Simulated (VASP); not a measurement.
# Ba2TeS (CuAu-ordered zincblende type (invented)) (P-4m2) in VASP: further runs

Runs on Ba2TeS (CuAu-ordered zincblende type (invented)). Level: PBE. Tasks: single point, relaxation of cell and atoms.

All numbers are computed with VASP 6.6.1; they aren't measurements. Logs are shortened: lines on timing, memory, paths and dates and some standing lists are left out, and cuts for length are marked.

**1. The cell of the first run**

Symmetry: P-4m2, No. 115, tetragonal system. Conventional cell: a = 5.237 Å, b = 5.237 Å, c = 7.429 Å, α = 90.00°, β = 90.00°, γ = 90.00°. Within 4.1 Å of S (site symmetry -4m2) lie 4 Ba at 3.08 Å. Within 4.4 Å of Te (site symmetry -4m2) lie 4 Ba at 3.35 Å. Ba (site symmetry 2mm) has 2 S at 3.08 Å and 2 Te at 3.35 Å within 4.1 Å.

**2. Single point, PBE**

Contents of INCAR:

```
PREC = Accurate
ENCUT = 520
EDIFF = 1E-7
ISMEAR = 0
SIGMA = 0.02
LREAL = False
LASPH = True
NELM = 60
ALGO = Normal
ISIF = 2
LWAVE = False
LCHARG = False
GGA = PE
NBANDS = 24
```

Contents of KPOINTS:

```
Automatic mesh
0
Gamma
  6 6 4
```

Contents of POSCAR:

```
Ba2TeS
1.0
    5.2366337220      0.0000000000      0.0000000000
    0.0000000000      5.2366337220      0.0000000000
    0.0000000000      0.0000000000      7.4286447537
S Te Ba
1 1 2
Direct
    0.0000000000      0.0000000000      0.0000000000
    0.5000000000      0.5000000000      0.5000000000
    0.0000000000      0.5000000000      0.2176359505
    0.5000000000      0.0000000000      0.7823640495
```

Potentials or basis: VASP PAW PBE potentials, release 64 (S, Te, Ba_sv).

Run with:

```sh
cat potpaw_PBE.64/S/POTCAR potpaw_PBE.64/Te/POTCAR potpaw_PBE.64/Ba_sv/POTCAR > POTCAR
mpirun -np 1 vasp_std > vasp.out
```

OUTCAR:

```text
PREC = Accurate
   ENCUT = 520
   EDIFF = 1E-7
   ISMEAR = 0
   LREAL = False
   LASPH = True
   NELM = 60
   ISIF = 2
   GGA = PE

 ion  position               nearest neighbor table
   1  0.000  0.000  0.000-   3 3.08   4 3.08   3 3.08   4 3.08
   2  0.500  0.500  0.500-   3 3.35   4 3.35   4 3.35   3 3.35
   3  0.000  0.500  0.218-   1 3.08   1 3.08   2 3.35   2 3.35
   4  0.500  0.000  0.782-   1 3.08   1 3.08   2 3.35   2 3.35

  LATTYP: Found a simple tetragonal cell.
 ALAT       =     5.2366337220
 C/A-ratio  =     1.4185916274

  Lattice vectors:

 A1 = (   5.2366337220,   0.0000000000,   0.0000000000)
 A2 = (   0.0000000000,   5.2366337220,   0.0000000000)
 A3 = (   0.0000000000,   0.0000000000,   7.4286447537)

Analysis of symmetry for initial positions (statically):
=====================================================================
 Subroutine PRICEL returns:
 Original cell was already a primitive cell.

 Routine SETGRP: Setting up the symmetry group for a
 simple tetragonal supercell.

 Subroutine GETGRP returns: Found  8 space group operations
 (whereof  8 operations were pure point group operations)
 out of a pool of 16 trial point group operations.

The static configuration has the point symmetry D_2d.

Analysis of symmetry for dynamics (positions and initial velocities):
=====================================================================
 Subroutine PRICEL returns:
 Original cell was already a primitive cell.

 Routine SETGRP: Setting up the symmetry group for a
 simple tetragonal supercell.

 Subroutine GETGRP returns: Found  8 space group operations
 (whereof  8 operations were pure point group operations)
 out of a pool of 16 trial point group operations.

The dynamic configuration has the point symmetry D_2d.

 Subroutine INISYM returns: Found  8 space group operations
 (whereof  8 operations are pure point group operations),
 and found     1 'primitive' translations

----------------------------------------------------------------------------------------

                                     Primitive cell

  volume of cell :     203.7108

  direct lattice vectors                    reciprocal lattice vectors
     5.236633722  0.000000000  0.000000000     0.190962373  0.000000000  0.000000000
     0.000000000  5.236633722  0.000000000     0.000000000  0.190962373  0.000000000
     0.000000000  0.000000000  7.428644754     0.000000000  0.000000000  0.134614056

  length of vectors
     5.236633722  5.236633722  7.428644754     0.190962373  0.190962373  0.134614056

  position of ions in fractional coordinates (direct lattice)
     0.000000000  0.000000000  0.000000000
     0.500000000  0.500000000  0.500000000
     0.000000000  0.500000000  0.217635950
     0.500000000  0.000000000  0.782364050

  ion indices of the primitive-cell ions
   primitive index   ion index
                 1           1
                 2           2
                 3           3
                 4           4

----------------------------------------------------------------------------------------

 KPOINTS: Automatic mesh

Automatic generation of k-mesh.
 Grid dimensions read from file:
 generate k-points for:    6    6    4

 Generating k-lattice:

  Cartesian coordinates                     Fractional coordinates (reciprocal lattice)
     0.031827062  0.000000000  0.000000000     0.166666667  0.000000000  0.000000000
     0.000000000  0.031827062  0.000000000     0.000000000  0.166666667  0.000000000
     0.000000000  0.000000000  0.033653514     0.000000000  0.000000000  0.250000000

  Length of vectors
     0.031827062  0.031827062  0.033653514

  Shift w.r.t. Gamma in fractional coordinates (k-lattice)
     0.000000000  0.000000000  0.000000000

 Subroutine IBZKPT returns following result:
 ===========================================

 Found     30 irreducible k-points:

 Following reciprocal coordinates:
            Coordinates               Weight
  0.000000  0.000000  0.000000      1.000000
  0.166667  0.000000  0.000000      4.000000
  0.333333  0.000000  0.000000      4.000000
  0.500000  0.000000  0.000000      2.000000
  0.166667  0.166667  0.000000      4.000000
  0.333333  0.166667  0.000000      8.000000
[... 16 lines left out ...]
  0.333333  0.000000  0.500000      4.000000
  0.500000  0.000000  0.500000      2.000000
 [... further k-points ...]
   k-points           NKPTS =     30   k-points in BZ     NKDIM =     30   number of bands    NBANDS=     24
   number of dos      NEDOS =    301   number of ions     NIONS =      4
   total plane-waves  NPLWV =  89600
   dimension x,y,z NGX =    40 NGY =   40 NGZ =   56
   dimension x,y,z NGXF=    80 NGYF=   80 NGZF=  112
   ions per type =               1   1   2
   NGX,Y,Z   is equivalent  to a cutoff of  12.70, 12.70, 12.53 a.u.
   NGXF,Y,Z  is equivalent  to a cutoff of  25.40, 25.40, 25.06 a.u.
 SYSTEM =  unknown system
   PREC   = accura    normal or accurate (medium, high low for compatibility)
   ISTART =      0    job   : 0-new  1-cont  2-samecut
   ICHARG =      2    charge: 1-file 2-atom 10-const
   ISPIN  =      1    spin polarized calculation?
   LNONCOLLINEAR =      F non collinear calculations
   LSORBIT =      F    spin-orbit coupling
   LASPH  =      T    aspherical Exc in radial PAW
   ENCUT  =  520.0 eV  38.22 Ry    6.18 a.u.   9.74  9.74 13.81*2*pi/ulx,y,z
   NELM   =     60;   NELMIN=  2; NELMDL= -5     # of ELM steps
   EDIFF  = 0.1E-06   stopping-criterion for ELM
   LREAL  =      F    real-space projection
   EDIFFG = 0.1E-05   stopping-criterion for IOM
   NSW    =      0    number of steps for IOM
   IBRION =     -1    ionic relax: 0-MD 1-quasi-New 2-CG
   NFREE  =      0    steps in history (QN), initial steepest desc. (CG)
   ISIF   =      2    stress and relaxation
   ISYM   =      2    0-nonsym 1-usesym 2-fastsym
   POTIM  = 0.5000    time-step for ionic-motion
   TEBEG  =    0.0;   TEEND  =   0.0 temperature during run
   PSTRESS=    0.0 pullay stress
   NELECT =      32.0000    total number of electrons
   NUPDOWN=      -1.0000    fix difference up-down
   EMIN   =  10.00;   EMAX   =-10.00  energy-range for DOS
   EFERMI =   0.00;   METHOD = LEGACY
   ISMEAR =     0;   SIGMA  =   0.02  broadening in eV -4-tet -1-fermi 0-gaus
   EFERMI_NEDOS =   21; number of points for ismear=-14 and -15
   IALGO  =     38    algorithm
   IMIX   =      4    mixing-type and parameters
     AMIX     =   0.40;   BMIX     =  1.00
     AMIX_MAG =   1.60;   BMIX_MAG =  1.00
  volume/ion in A,a.u.               =      50.93       343.68
  Fermi-wavevector in a.u.,A,eV,Ry     =   0.883324  1.669241 10.616106  0.780262
  Thomas-Fermi vector in A             =   2.004075
   LORBIT       =      0    0 simple, 1 ext, 2 COOP (PROOUT), +10 PAW based schemes
   GGA     = PE    functional components
   LHFCALC =     F    Hartree Fock is set to
   AEXX    =    0.0000 exact exchange contribution
   IVDW    =     0    specifies the selected vdW correction
   LEPSILON=     F    determine dielectric tensor
   LRPA    =     F    only Hartree local field effects (RPA)
 non-spin polarized calculation
 Gauss-broadening in eV      SIGMA  =   0.02
  energy-cutoff  :      520.00
  volume of cell :      203.71
 maximum number of plane-waves:      5540
 NGX is ok and might be reduce to    40
   NGX = 19   NGY = 19   NGZ = 27

 number of electron      32.0000005 magnetization

 Free energy of the ion-electron system (eV)
  ---------------------------------------------------
  ext. energy  EPLUGINS =         0.00000000
  ---------------------------------------------------
  free energy    TOTEN  =       -17.76040528 eV

  energy without entropy =      -17.76040528  energy(sigma->0) =      -17.76040528

 E-fermi :   0.2606     XC(G=0):  -6.9727

 val. band max:        0.1749507438   @ k =   0.0000   0.0000   0.0000
 cond. band min:       2.4084535017   @ k =   0.0000   0.0000   0.0000
 fundamental gap:      2.2335027579
 Fermi energy:         0.2605615055

 k-point     1 :       0.0000    0.0000    0.0000
  band No.  band energies     occupation
      1     -26.5133      2.00000
      2     -26.5007      2.00000
      3     -12.1027      2.00000
      4     -11.7950      2.00000
      5     -11.7950      2.00000
      6     -11.7020      2.00000
[... 16 lines left out ...]
     23       5.3978      0.00000
     24       5.6593      0.00000

 k-point     2 :       0.1667    0.0000    0.0000
  band No.  band energies     occupation
      1     -26.5118      2.00000
      2     -26.5009      2.00000
      3     -12.1028      2.00000
      4     -11.8203      2.00000
      5     -11.7909      2.00000
      6     -11.7355      2.00000
[... 16 lines left out ...]
     23       5.7588      0.00000
     24       6.0074      0.00000

 k-point     3 :       0.3333    0.0000    0.0000
  band No.  band energies     occupation
      1     -26.5083      2.00000
      2     -26.5020      2.00000
      3     -12.1137      2.00000
      4     -11.8876      2.00000
      5     -11.8007      2.00000
      6     -11.7821      2.00000
[... 16 lines left out ...]
     23       5.6605      0.00000
     24       6.0834      0.00000

 k-point     4 :       0.5000    0.0000    0.0000
  band No.  band energies     occupation
      1     -26.5047      2.00000
      2     -26.5044      2.00000
      3     -12.1260      2.00000
      4     -11.9303      2.00000
      5     -11.8077      2.00000
      6     -11.7775      2.00000
[... 16 lines left out ...]
     23       5.5966      0.00000
     24       5.9052      0.00000

 k-point     5 :       0.1667    0.1667    0.0000
  band No.  band energies     occupation
      1     -26.5105      2.00000
      2     -26.5010      2.00000
      3     -12.1082      2.00000
      4     -11.8390      2.00000
      5     -11.8016      2.00000
      6     -11.7582      2.00000
[... 16 lines left out ...]
     23       5.7232      0.00000
     24       6.2877      0.00000

 k-point     6 :       0.3333    0.1667    0.0000
  band No.  band energies     occupation
      1     -26.5072      2.00000
      2     -26.5018      2.00000
      3     -12.1316      2.00000
      4     -11.9110      2.00000
      5     -11.8068      2.00000
      6     -11.7831      2.00000
[... 16 lines left out ...]
     23       5.7066      0.00000
     24       5.9713      0.00000
[... 379 lines left out ...]
 k-point    21 :       0.0000    0.0000    0.5000
  band No.  band energies     occupation
      1     -26.5110      2.00000
      2     -26.5029      2.00000
      3     -12.0046      2.00000
      4     -11.8356      2.00000
      5     -11.7877      2.00000
      6     -11.7877      2.00000
[... 16 lines left out ...]
     23       5.6773      0.00000
     24       5.9044      0.00000

 k-point    22 :       0.1667    0.0000    0.5000
  band No.  band energies     occupation
      1     -26.5099      2.00000
      2     -26.5028      2.00000
      3     -12.0346      2.00000
      4     -11.8887      2.00000
      5     -11.7851      2.00000
      6     -11.7604      2.00000
[... 16 lines left out ...]
     23       5.3888      0.00000
     24       5.8757      0.00000

 k-point    23 :       0.3333    0.0000    0.5000
  band No.  band energies     occupation
      1     -26.5072      2.00000
      2     -26.5031      2.00000
      3     -12.1057      2.00000
      4     -11.9586      2.00000
      5     -11.7800      2.00000
      6     -11.7451      2.00000
[... 16 lines left out ...]
     23       4.9587      0.00000
     24       5.6649      0.00000

 k-point    24 :       0.5000    0.0000    0.5000
  band No.  band energies     occupation
      1     -26.5047      2.00000
      2     -26.5043      2.00000
      3     -12.1441      2.00000
      4     -11.9887      2.00000
      5     -11.7773      2.00000
      6     -11.7430      2.00000
[... 16 lines left out ...]
     23       5.1451      0.00000
     24       5.2271      0.00000

 [... further k-points ...]
[... 5 lines left out ...]
  --------------------------------------------------------------------------------------
  -------------------------------------------------------------------------------------
  Total        0.3882163      0.3882163      0.3562467      0.0000000     -0.0000000      0.0000000
  in kB        3.0533064      3.0533064      2.8018666      0.0000000     -0.0000000      0.0000000
  external PRESSURE =       2.9694931 kB  Pullay stress =       0.0000000 kB

 VOLUME and BASIS-vectors are now :
 -----------------------------------------------------------------------------
  energy-cutoff  :      520.00
  volume of cell :      203.71
      direct lattice vectors                 reciprocal lattice vectors
     5.236633722  0.000000000  0.000000000     0.190962373  0.000000000  0.000000000
     0.000000000  5.236633722  0.000000000     0.000000000  0.190962373  0.000000000
     0.000000000  0.000000000  7.428644754     0.000000000  0.000000000  0.134614056

 POSITION                                       TOTAL-FORCE (eV/Angst)
 -----------------------------------------------------------------------------------
      0.00000      0.00000      0.00000        -0.000000      0.000000      0.000000
      2.61832      2.61832      3.71432         0.000000     -0.000000      0.000000
      0.00000      2.61832      1.61674         0.000000      0.000000      0.015001
      2.61832      0.00000      5.81190         0.000000      0.000000     -0.015001
 -----------------------------------------------------------------------------------
    total drift:                                0.000000      0.000000     -0.000000

  FREE ENERGIE OF THE ION-ELECTRON SYSTEM (eV)
  ---------------------------------------------------
  free  energy   TOTEN  =       -17.7604052791 eV

  energy  without entropy=      -17.7604052791  energy(sigma->0) =      -17.76040528
```

Wall time 1.9 min (1 thread of Intel Xeon Platinum 8559C (Emerald Rapids), shared host); peak memory 0.38 GiB.

What came out:

| Item | Value |
| --- | --- |
| Free energy | -17.7604 eV |
| Pressure | 0.3 GPa |
| Largest force | 0.015 eV/Å |
| Band gap on the k mesh | 2.23 eV |

Forces on the atoms (eV/Å):
```
S    0.000  0.000  0.000
Te   0.000  0.000  0.000
Ba   0.000  0.000  0.015
Ba   0.000  0.000 -0.015
```

Caveat: spin-orbit coupling is left out, which moves the levels of the heavy elements. A k mesh can miss the band edges.

(Continued in part 2 of 2.)
